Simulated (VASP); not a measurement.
Level of theory: optB88-vdW, VASP's PBE PAW potentials (set 64) (plane waves; VASP).

A VASP calculation is set up with these files.

KPOINTS:
```
Automatic mesh
0
Gamma
11 11 11
0 0 0
```

### POSCAR
```
HgS
1
    0.0000000000     2.9952977507     2.9952977507
    2.9952977507     0.0000000000     2.9952977507
    2.9952977507     2.9952977507     0.0000000000
Hg S
1 1
Direct
  0.0000000000   0.0000000000   0.0000000000
  0.2500000000   0.2500000000   0.2500000000
```

**INCAR**
```
AGGAC  =  0.0
ALGO  =  Normal
EDIFF  =  1E-7
ENCUT  =  520
GGA  =  BO
ISIF  =  2
ISMEAR  =  1
LASPH  =  .True.
LCHARG  =  .False.
LMAXMIX  =  6
LREAL  =  .False.
LUSE_VDW  =  .True.
LWAVE  =  .False.
NELM  =  100
PARAM1  =  0.1833333333
PARAM2  =  0.22
PREC  =  Accurate
SIGMA  =  0.1
SYSTEM  =  HgS
```

POTCAR, in this order: Hg S (PBE.64 set). Program: vasp_std.

What VASP printed:

**OSZICAR**
```
       N       E                     dE             d eps       ncg     rms          rms(c)
DAV:   1     0.117093175525E+03    0.11709E+03   -0.88420E+03  1504   0.125E+03
DAV:   2     0.457122063151E+01   -0.11252E+03   -0.10652E+03  1606   0.283E+02
DAV:   3    -0.677679336203E+00   -0.52489E+01   -0.52084E+01  1756   0.619E+01
DAV:   4    -0.721272413002E+00   -0.43593E-01   -0.43579E-01  1611   0.589E+00
DAV:   5    -0.721893883015E+00   -0.62147E-03   -0.62146E-03  1781   0.711E-01    0.902E+00
DAV:   6    -0.260775010273E+00    0.46112E+00   -0.99987E-01  2174   0.151E+01    0.696E+00
DAV:   7    -0.258542783570E+00    0.22322E-02   -0.17262E-01  1486   0.344E+00    0.352E+00
DAV:   8    -0.256818718588E+00    0.17241E-02   -0.18010E-02  1591   0.196E+00    0.279E-01
DAV:   9    -0.256342423493E+00    0.47630E-03   -0.24903E-03  1686   0.824E-01    0.948E-02
DAV:  10    -0.256389089707E+00   -0.46666E-04   -0.23497E-04  1536   0.151E-01    0.589E-02
DAV:  11    -0.256393618996E+00   -0.45293E-05   -0.16556E-05  1704   0.496E-02    0.481E-02
DAV:  12    -0.256399785397E+00   -0.61664E-05   -0.88572E-06  1506   0.283E-02    0.229E-03
DAV:  13    -0.256399755286E+00    0.30111E-07   -0.45989E-07  1781   0.880E-03
   1 F= -.25639976E+00 E0= -.25644519E+00  d E =0.136293E-03
```

**OUTCAR**
```
------------------------ aborting loop because EDIFF is reached ----------------------------------------
  FORCE on cell =-STRESS in cart. coord.  units (eV):
  Direction    XX          YY          ZZ          XY          YZ          ZX
  --------------------------------------------------------------------------------------
  Total        0.0009136      0.0009136      0.0009136      0.0000000     -0.0000000      0.0000000
  in kB        0.0272346      0.0272346      0.0272346      0.0000000     -0.0000000      0.0000000
  external PRESSURE =       0.0272346 kB  Pullay stress =       0.0000000 kB
  volume of cell :       53.75
      direct lattice vectors                 reciprocal lattice vectors
     0.000000000  2.995297751  2.995297751    -0.166928313  0.166928313  0.166928313
     2.995297751  0.000000000  2.995297751     0.166928313 -0.166928313  0.166928313
     2.995297751  2.995297751  0.000000000     0.166928313  0.166928313 -0.166928313
  FREE ENERGIE OF THE ION-ELECTRON SYSTEM (eV)
  ---------------------------------------------------
  free  energy   TOTEN  =        -0.2563997553 eV

  energy  without entropy=       -0.2565360484  energy(sigma->0) =       -0.25644519
```
(Selected blocks of OUTCAR.)

The compound is HgS in the zinc blende structure, metacinnabar; cinnabar is the stable form. It was relaxed first, which changed the volume by +7 %.
